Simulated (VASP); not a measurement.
# IrRu3 (P-6m2) in VASP: further runs

Aim: see how the results for IrRu3 move with the level of theory and the settings. Levels: PBE, LDA. Tasks: relaxation of cell and atoms, single point.

All numbers are computed with VASP 6.6.1; they aren't measurements. Logs are shortened: lines on timing, memory, paths and dates and some standing lists are left out, and cuts for length are marked.

## (1) The cell of the first run

It takes space group P-6m2 (No. 187, hexagonal). Conventional cell: a = 2.677 Å, b = 2.677 Å, c = 8.753 Å, α = 90.00°, β = 90.00°, γ = 120.00°. Within 3.5 Å of Ru (site symmetry -6m2) lie 12 Ru at 2.68 Å. Within 3.5 Å of Ru (site symmetry 3m) lie 9 Ru at 2.68 Å and 3 Ir at 2.68 Å. Ir (site symmetry -6m2) has 6 Ir at 2.68 Å and 6 Ru at 2.68 Å within 3.5 Å.

## (2) Relaxation of cell and atoms, PBE

The input, INCAR:

```
SYSTEM = IrRu3
  PREC = Accurate
  ENCUT = 500
  EDIFF = 1E-7
  ISMEAR = 0
  SIGMA = 0.1
  LREAL = .FALSE.
  LASPH = .TRUE.
  NELM = 120
  ALGO = Normal
  ISIF = 3
  LWAVE = .FALSE.
  LCHARG = .FALSE.
  GGA = PE
  IBRION = 2
  NSW = 90
  EDIFFG = -0.04
  GGA_COMPAT = .FALSE.
  NELMIN = 4
```

The input, KPOINTS:

```
regular mesh
0
G
  6 6 2
  0 0 0
```

The input, POSCAR:

```
IrRu3
1.0
    2.6770977900      0.0000000000      0.0000000000
   -1.3385489000      2.3184347000      0.0000000000
    0.0000000000      0.0000000000      8.7531103400
Ru Ir
3 1
Direct
    0.3333333300      0.6666666700      0.0000000000
    0.6666666700      0.3333333300      0.2500000000
    0.6666666700      0.3333333300      0.7500000000
    0.3333333300      0.6666666700      0.5000000000
```

Potentials or basis: VASP PAW PBE potentials, release 64 (Ru_pv, Ir).

The run is started by

```sh
$ cat potpaw_PBE.64/Ru_pv/POTCAR potpaw_PBE.64/Ir/POTCAR > POTCAR
$ mpirun -np 1 vasp_std > vasp.out
```

OUTCAR:

```text
SYSTEM = IrRu3
   PREC = Accurate
   ENCUT = 500
   EDIFF = 1E-7
   ISMEAR = 0
   LREAL = .FALSE.
   LASPH = .TRUE.
   NELM = 120
   ISIF = 3
   GGA = PE
   IBRION = 2
   NSW = 90
   EDIFFG = -0.04
   NELMIN = 4

 ion  position               nearest neighbor table
   1  0.333  0.667  0.000-   2 2.68   3 2.68   2 2.68   3 2.68   2 2.68   3 2.68
   2  0.667  0.333  0.250-   1 2.68   4 2.68   1 2.68   4 2.68   1 2.68   4 2.68
   3  0.667  0.333  0.750-   1 2.68   4 2.68   1 2.68   4 2.68   1 2.68   4 2.68
   4  0.333  0.667  0.500-   2 2.68   3 2.68   2 2.68   3 2.68   2 2.68   3 2.68

  LATTYP: Found a hexagonal cell.
 ALAT       =     2.6770977900
 C/A-ratio  =     3.2696266728

  Lattice vectors:

 A1 = (   2.6770977900,   0.0000000000,   0.0000000000)
 A2 = (  -1.3385489000,   2.3184347000,   0.0000000000)
 A3 = (   0.0000000000,   0.0000000000,   8.7531103400)

Analysis of symmetry for initial positions (statically):
=====================================================================
 Subroutine PRICEL returns:
 Original cell was already a primitive cell.

 Routine SETGRP: Setting up the symmetry group for a
 hexagonal supercell.

 Subroutine GETGRP returns: Found 12 space group operations
 (whereof 12 operations were pure point group operations)
 out of a pool of 24 trial point group operations.

The static configuration has the point symmetry D_3h.

Analysis of symmetry for dynamics (positions and initial velocities):
=====================================================================
 Subroutine PRICEL returns:
 Original cell was already a primitive cell.

 Routine SETGRP: Setting up the symmetry group for a
 hexagonal supercell.

 Subroutine GETGRP returns: Found 12 space group operations
 (whereof 12 operations were pure point group operations)
 out of a pool of 24 trial point group operations.

The dynamic configuration has the point symmetry D_3h.

 Subroutine INISYM returns: Found 12 space group operations
 (whereof 12 operations are pure point group operations),
 and found     1 'primitive' translations

----------------------------------------------------------------------------------------

                                     Primitive cell

  volume of cell :      54.3277

  direct lattice vectors                    reciprocal lattice vectors
     2.677097790  0.000000000  0.000000000     0.373538839  0.215662749  0.000000000
    -1.338548900  2.318434700  0.000000000     0.000000000  0.431325497  0.000000000
     0.000000000  0.000000000  8.753110340     0.000000000  0.000000000  0.114245104

  length of vectors
     2.677097790  2.677097797  8.753110340     0.431325498  0.431325497  0.114245104

  position of ions in fractional coordinates (direct lattice)
     0.333333330  0.666666670  0.000000000
     0.666666670  0.333333330  0.250000000
     0.666666670  0.333333330  0.750000000
     0.333333330  0.666666670  0.500000000

  ion indices of the primitive-cell ions
   primitive index   ion index
                 1           1
                 2           2
                 3           3
                 4           4

----------------------------------------------------------------------------------------

 KPOINTS: regular mesh

Automatic generation of k-mesh.
 Grid dimensions read from file:
 generate k-points for:    6    6    2

 Generating k-lattice:

  Cartesian coordinates                     Fractional coordinates (reciprocal lattice)
     0.062256473  0.035943792  0.000000000     0.166666667 -0.000000000  0.000000000
     0.000000000  0.071887583  0.000000000     0.000000000  0.166666667  0.000000000
     0.000000000  0.000000000  0.057122552     0.000000000  0.000000000  0.500000000

  Length of vectors
     0.071887583  0.071887583  0.057122552

  Shift w.r.t. Gamma in fractional coordinates (k-lattice)
     0.000000000  0.000000000  0.000000000

 Subroutine IBZKPT returns following result:
 ===========================================

 Found     14 irreducible k-points:

 Following reciprocal coordinates:
[... 39 lines left out ...]
   EFERMI_NEDOS =   21; number of points for ismear=-14 and -15
   IALGO  =     38    algorithm
   IMIX   =      4    mixing-type and parameters
     AMIX     =   0.40;   BMIX     =  1.00
     AMIX_MAG =   1.60;   BMIX_MAG =  1.00
  volume/ion in A,a.u.               =      13.58        91.66
  Fermi-wavevector in a.u.,A,eV,Ry     =   1.602966  3.029167 34.960182  2.569501
  Thomas-Fermi vector in A             =   2.699704
   LORBIT       =      0    0 simple, 1 ext, 2 COOP (PROOUT), +10 PAW based schemes
   GGA     = PE    functional components
   LHFCALC =     F    Hartree Fock is set to
   AEXX    =    0.0000 exact exchange contribution
   IVDW    =     0    specifies the selected vdW correction
   LEPSILON=     F    determine dielectric tensor
   LRPA    =     F    only Hartree local field effects (RPA)
 conjugate gradient relaxation of ions
 non-spin polarized calculation
 Gauss-broadening in eV      SIGMA  =   0.10
  energy-cutoff  :      500.00
  volume of cell :       54.33
 maximum number of plane-waves:      1410
 NGX is ok and might be reduce to    20
   NGX =  9   NGY =  9   NGZ = 31

--------------------------------------- Ionic step        1  -------------------------------------------

 number of electron      51.0000008 magnetization

 Free energy of the ion-electron system (eV)
  ---------------------------------------------------
  ext. energy  EPLUGINS =         0.00000000
  ---------------------------------------------------
  free energy    TOTEN  =       -36.25931179 eV

  energy without entropy =      -36.22720665  energy(sigma->0) =      -36.24325922

------------------------ aborting loop because EDIFF is reached ----------------------------------------

  FORCE on cell =-STRESS in cart. coord.  units (eV):
  Direction    XX          YY          ZZ          XY          YZ          ZX
  --------------------------------------------------------------------------------------
  -------------------------------------------------------------------------------------
  Total        6.0262051      6.0262051     -0.9219520     -0.0000000      0.0000000      0.0000000
  in kB      177.7186406    177.7186415    -27.1892596     -0.0000004      0.0000000      0.0000000
  external PRESSURE =     109.4160075 kB  Pullay stress =       0.0000000 kB
[... 95 lines left out ...]
  FREE ENERGIE OF THE ION-ELECTRON SYSTEM (eV)
  ---------------------------------------------------
  free  energy   TOTEN  =       -36.4051545499 eV

  energy  without entropy=      -36.3744632265  energy(sigma->0) =      -36.38980889

[... ionic steps 4 to 8 ...]

--------------------------------------- Ionic step        9  -------------------------------------------

 number of electron      51.0000000 magnetization

------------------------ aborting loop because EDIFF is reached ----------------------------------------

  FORCE on cell =-STRESS in cart. coord.  units (eV):
  Direction    XX          YY          ZZ          XY          YZ          ZX
  --------------------------------------------------------------------------------------
  -------------------------------------------------------------------------------------
  Total       -0.2157697     -0.2157697      0.0119049      0.0000000      0.0000000      0.0000000
  in kB       -6.1602723     -6.1602723      0.3398870      0.0000000      0.0000000      0.0000000
  external PRESSURE =      -3.9935526 kB  Pullay stress =       0.0000000 kB
[... 61 lines left out ...]
  energy  without entropy=      -36.4147458536  energy(sigma->0) =      -36.43112988

--------------------------------------- Ionic step       11  -------------------------------------------

 number of electron      51.0000001 magnetization

 Free energy of the ion-electron system (eV)
  ---------------------------------------------------
  ext. energy  EPLUGINS =         0.00000000
  ---------------------------------------------------
  free energy    TOTEN  =       -36.44795849 eV

  energy without entropy =      -36.41535468  energy(sigma->0) =      -36.43165659

 E-fermi :  12.0183     XC(G=0): -13.9556

 val. band max:       12.0096482996   @ k =   0.1667   0.1667   0.5000
 cond. band min:      12.0439211187   @ k =   0.3333  -0.0000   0.5000
 fundamental gap:      0.0342728191
 Fermi energy:        12.0182637310

 k-point     1 :       0.0000    0.0000    0.0000
  band No.  band energies     occupation
      1     -31.7125      2.00000
      2     -31.3041      2.00000
      3     -30.9371      2.00000
      4     -30.9371      2.00000
      5     -30.8766      2.00000
      6     -30.8651      2.00000
[... 482 lines left out ...]
  FREE ENERGIE OF THE ION-ELECTRON SYSTEM (eV)
  ---------------------------------------------------
  free  energy   TOTEN  =       -36.4479584926 eV

  energy  without entropy=      -36.4153546785  energy(sigma->0) =      -36.43165659

 reached required accuracy - stopping structural energy minimisation
```

Run time: 7.4 min. Hardware: 1 thread of Intel Xeon 8259CL, shared host; peak memory 0.19 GiB.

What came out:

```yaml
Free_energy: -36.4480 eV
Relaxed_volume: 14.01 Å³/atom
Relaxed_cell: a = 2.749 Å, b = 2.749 Å, c = 8.560 Å, α = 90.00°, β = 90.00°, γ = 120.00°
Space_group_after_relaxing_to_0.1_Å: P-6m2 (No. 187)
Energy_gained_by_relaxing: 47.2 meV/atom
Ionic_steps: 11
Pressure_after_relaxing: 0.1 GPa
Largest_force_after_relaxing: 0.004 eV/Å
Band_gap_on_the_k_mesh: zero (an odd number of electrons rules out a gap without spin polarisation)
```

Forces on the atoms (eV/Å):
```
Ru   0.000  0.000  0.000
Ru   0.000  0.000  0.004
Ru   0.000  0.000 -0.004
Ir   0.000  0.000  0.000
```

Stress tensor (GPa, compression positive):
```
0.01 0.00 0.00
0.00 0.01 0.00
0.00 0.00 0.33
```

Step by step:
| step | energy change (eV) | largest force (eV/Å) | pressure (GPa) | volume (Å³) |
| --- | --- | --- | --- | --- |
| 1 | 0.0000 | 0.6849 | 10.94 | 54.33 |
| 2 | 0.3264 | 0.1724 | -23.88 | 61.82 |
| 3 | -0.1458 | 0.4199 | -4.63 | 56.87 |
| 4 | -0.1462 | 0.4300 | -4.01 | 56.75 |
| 5 | -0.1536 | 0.1745 | 4.71 | 55.33 |
| 6 | -0.1825 | 0.3027 | 0.28 | 56.00 |
| 7 | -0.1825 | 0.3003 | 0.38 | 55.98 |
| 8 | -0.1879 | 0.0968 | -0.17 | 56.08 |
| 9 | -0.1885 | 0.0067 | -0.40 | 56.12 |
| 10 | -0.1882 | 0.0198 | 0.91 | 55.88 |
| 11 | -0.1886 | 0.0038 | 0.12 | 56.02 |

Final structure:
```yaml
crystal:
  lattice:
    - [2.74903, 0.00000, 0.00000]
    - [-1.37452, 2.38073, 0.00000]
    - [0.00000, 0.00000, 8.56015]
  atoms:
    - { symbol: Ru, position: [0.33333, 0.66667, 0.00000] }
    - { symbol: Ru, position: [0.66667, 0.33333, 0.24509] }
    - { symbol: Ru, position: [0.66667, 0.33333, 0.75491] }
    - { symbol: Ir, position: [0.33333, 0.66667, 0.50000] }
```

Caveat: the k points lie up to 0.44 Å⁻¹ apart in the final cell, too coarse for converged energies and pressures of a metal; spin-orbit coupling is left out, which moves the levels of the heavy elements.

## (3) Single point, PBE, collinear spin, ferromagnetic start

This run uses another cell than the first one, of 14.01 Å³/atom.

The input, INCAR:

```
SYSTEM = IrRu3
PREC = Accurate ; ENCUT = 500
EDIFF = 1E-6 ; ISMEAR = 0
SIGMA = 0.1 ; LREAL = .False.
LASPH = .True. ; NELM = 200
ALGO = Normal ; ISIF = 2
LWAVE = .False. ; LCHARG = .True.
ISPIN = 2 ; MAGMOM = 1 1 1 1
LORBIT = 11 ; LMAXMIX = 4
GGA = PE ; LELF = .True.
LVHAR = .True. ; NBANDS = 38
GGA_COMPAT = .False.
```

The input, KPOINTS:

```
regular mesh
0
Gamma
  6 6 2
  0 0 0
```

The input, POSCAR:

```
IrRu3
1.0
    2.7487606000      0.0000000000      0.0000000000
   -1.3743803000      2.3804965085      0.0000000000
    0.0000000000      0.0000000000      8.5636354464
Ru Ir
3 1
Direct
    0.3333333333      0.6666666667      0.0000000000
    0.6666666667      0.3333333333      0.2452626571
    0.6666666667      0.3333333333      0.7547373429
    0.3333333333      0.6666666667      0.5000000000
```

Potentials or basis: VASP PAW PBE potentials, release 64 (Ru_pv, Ir).

The run is started by

```sh
$ cat potpaw_PBE.64/Ru_pv/POTCAR potpaw_PBE.64/Ir/POTCAR > POTCAR
$ mpirun -np 1 vasp_std > vasp.out
```

Wall time 2.4 min (1 thread of Intel Xeon 8259CL, shared host); peak memory 0.21 GiB.

It converged, with:

* Free energy: -36.4491 eV
* Pressure: 0.1 GPa
* Largest force: 0.019 eV/Å
* Net moment: 0.00 μB per cell
* Valence electrons inside the program's atomic spheres: Ru 12.64, 12.62 (each value once); Ir 8.35

Forces in eV/Å, atoms in the order of the input:
```
Ru   0.000  0.000  0.000
Ru   0.000  0.000 -0.019
Ru   0.000  0.000  0.019
Ir   0.000  0.000  0.000
```

Stress tensor (GPa, compression positive):
```
0.02 0.00 0.00
0.00 0.02 0.00
0.00 0.00 0.13
```

Levels at points of the mesh, in eV from the Fermi level:
Spin up:
```csv
k point,band 23,band 24,band 25,band 26,band 27,band 28
"(0.00, 0.00, 0.00)",-2.20,-2.20,-1.91,-1.91,0.07,0.07
"(0.50, 0.00, 0.00)",-0.13,0.03,0.91,1.16,1.25,1.41
"(0.00, 0.00, 0.50)",-2.49,-1.24,-1.11,-1.11,-1.03,-1.03
"(0.50, 0.00, 0.50)",0.23,0.28,0.50,1.10,1.13,1.32
```
Spin down:
| k point | band 23 | band 24 | band 25 | band 26 | band 27 | band 28 |
| --- | --- | --- | --- | --- | --- | --- |
| (0.00, 0.00, 0.00) | -2.20 | -2.20 | -1.91 | -1.91 | 0.07 | 0.07 |
| (0.50, 0.00, 0.00) | -0.13 | 0.03 | 0.91 | 1.16 | 1.25 | 1.41 |
| (0.00, 0.00, 0.50) | -2.49 | -1.24 | -1.11 | -1.11 | -1.03 | -1.03 |
| (0.50, 0.00, 0.50) | 0.23 | 0.28 | 0.50 | 1.10 | 1.13 | 1.32 |

Caveat: the k points lie up to 0.44 Å⁻¹ apart; an empty level that is flat over the whole mesh can mark a ghost state of the potentials, or a narrow d or f band; spin-orbit coupling is left out, which moves the levels of the heavy elements.

## (4) Single point, PBE

This run uses another cell than the first one, of 13.94 Å³/atom.

The input, INCAR:

```
SYSTEM = IrRu3
  PREC = Accurate
  ENCUT = 500
  EDIFF = 1E-6
  ISMEAR = 0
  SIGMA = 0.1
  LREAL = .False.
  LASPH = .True.
  NELM = 120
  ALGO = Normal
  ISIF = 2
  LWAVE = .False.
  LCHARG = .False.
  GGA = PE
  NBANDS = 34
  GGA_COMPAT = .False.
```

The input, KPOINTS:

```
regular mesh
0
Gamma
  18 18 6
  0 0 0
```

The input, POSCAR:

```
IrRu3
1.0
    2.7285450089      0.0000000000      0.0000000000
   -1.3642725044      2.3629892931      0.0000000000
    0.0000000000      0.0000000000      8.6480811909
Ru Ir
3 1
Direct
    0.3333333333      0.6666666667      0.0000000000
    0.6666666667      0.3333333333      0.2450549061
    0.6666666667      0.3333333333      0.7549450939
    0.3333333333      0.6666666667      0.5000000000
```

The run is started by

```sh
$ cat potpaw_PBE.64/Ru_pv/POTCAR potpaw_PBE.64/Ir/POTCAR > POTCAR
$ mpirun -np 1 vasp_std > vasp.out
```

Run time: 6.6 min. Hardware: 1 thread of Intel Xeon 8259CL, shared host; peak memory 0.34 GiB.

Results (log left out):

- Free energy: -36.6921 eV
- Pressure: 0.1 GPa
- Largest force: 0.014 eV/Å
- Band gap on the k mesh: zero (an odd number of electrons rules out a gap without spin polarisation)

Forces on the atoms (eV/Å):
```
Ru   0.000  0.000  0.000
Ru   0.000  0.000 -0.014
Ru   0.000  0.000  0.014
Ir   0.000  0.000  0.000
```

Levels at points of the mesh, in eV from the Fermi level:
```tsv
k point	band 21	band 22	band 23	band 24	band 25	band 26	band 27	band 28	band 29	band 30
(0.00, 0.00, 0.00)	-2.77	-2.50	-2.12	-2.12	-1.72	-1.72	0.11	0.11	0.32	0.32
(0.50, 0.00, 0.00)	-1.55	-1.22	-0.06	0.15	1.01	1.31	1.45	1.60	1.63	2.70
(0.00, 0.00, 0.50)	-2.60	-2.37	-2.37	-1.30	-1.01	-1.01	-0.88	-0.88	-0.85	0.75
(0.50, 0.00, 0.50)	-1.53	0.28	0.29	0.38	0.62	1.13	1.32	1.51	1.58	2.36
```

Caveat: spin-orbit coupling is left out, which moves the levels of the heavy elements.

## (5) Single point, LDA

This run uses another cell than the first one, of 13.94 Å³/atom.

The input, INCAR:

```
SYSTEM = IrRu3
ALGO = Normal
EDIFF = 1E-6
ENCUT = 500
GGA_COMPAT = .FALSE.
ISIF = 2
ISMEAR = 0
LASPH = .TRUE.
LCHARG = .FALSE.
LREAL = .FALSE.
LWAVE = .FALSE.
NBANDS = 34
NELM = 120
PREC = Accurate
SIGMA = 0.1
```

The input, KPOINTS:

```
k-points
0
G
  18 18 6
  0 0 0
```

POSCAR is that of step 4.

Potentials or basis: VASP PAW LDA potentials, release 64 (Ru_pv, Ir).

The run is started by

```sh
$ cat potpaw_LDA.64/Ru_pv/POTCAR potpaw_LDA.64/Ir/POTCAR > POTCAR
$ mpirun -np 1 vasp_std > vasp.out
```

Run time: 6.8 min. Hardware: 1 thread of Intel Xeon 8259CL, shared host; peak memory 0.32 GiB.

The run converged. Its results:

```
Free energy            : -42.4296 eV
Pressure               : -15.4 GPa
Largest force          : 0.056 eV/Å
Band gap on the k mesh : zero (an odd number of electrons rules out a gap without spin polarisation)
```

Forces on the atoms (eV/Å):
```
Ru   0.000  0.000  0.000
Ru   0.000  0.000 -0.056
Ru   0.000  0.000  0.056
Ir   0.000  0.000  0.000
```

Stress tensor (GPa, compression positive):
```
-15.17   0.00   0.00
  0.00 -15.17   0.00
  0.00   0.00 -15.88
```

Levels at points of the mesh, in eV from the Fermi level:
| k point | band 23 | band 24 | band 25 | band 26 | band 27 | band 28 |
| --- | --- | --- | --- | --- | --- | --- |
| (0.00, 0.00, 0.00) | -2.14 | -2.14 | -1.73 | -1.73 | 0.11 | 0.11 |
| (0.50, 0.00, 0.00) | -0.05 | 0.16 | 1.01 | 1.32 | 1.47 | 1.61 |
| (0.00, 0.00, 0.50) | -2.39 | -1.30 | -1.02 | -1.02 | -0.89 | -0.89 |
| (0.50, 0.00, 0.50) | 0.30 | 0.38 | 0.62 | 1.13 | 1.34 | 1.52 |

Caveat: the cell stands under tension; spin-orbit coupling is left out, which moves the levels of the heavy elements.

## (6) Summary

| task | level | potentials or basis | spin | cell | k mesh | gap on the mesh (eV) | pressure (GPa) | largest force (eV/Å) |
| --- | --- | --- | --- | --- | --- | --- | --- | --- |
| relaxation of cell and atoms | PBE | VASP PAW PBE potentials, release 64 (Ru_pv, Ir) | off | relaxed from a = 2.677, b = 2.677, c = 8.753 Å, angles 90.0, 90.0, 120.0°, 4 atoms, atomic positions A | 6 × 6 × 2 | none | 0.1 | - |
| single point | PBE | VASP PAW PBE potentials, release 64 (Ru_pv, Ir) | collinear, ferromagnetic start | a = 2.749, b = 2.749, c = 8.564 Å, angles 90.0, 90.0, 120.0°, 4 atoms, atomic positions B | 6 × 6 × 2 | none | 0.1 | 0.02 |
| single point | PBE | VASP PAW PBE potentials, release 64 (Ru_pv, Ir) | off | a = 2.729, b = 2.729, c = 8.648 Å, angles 90.0, 90.0, 120.0°, 4 atoms, atomic positions C | 18 × 18 × 6 | none | 0.1 | 0.01 |
| single point | LDA | VASP PAW LDA potentials, release 64 (Ru_pv, Ir) | off | a = 2.729, b = 2.729, c = 8.648 Å, angles 90.0, 90.0, 120.0°, 4 atoms, atomic positions C | 18 × 18 × 6 | none | -15.4 | 0.06 |

Alike in all rows: cutoff (eV) 500; smearing gaussian 0.1 eV.

Caveats: some runs use coarse meshes; spin-orbit coupling is left out, which moves the levels of the heavy elements; an empty level that is flat over the whole mesh can mark a ghost state of the potentials, or a narrow d or f band (at least some runs); the cell stands under tension (at least some runs).

Absolute energies hang on the potentials; compare differences alone.

The gap in the log of VASP goes by the Fermi energy; the results here count the filled bands.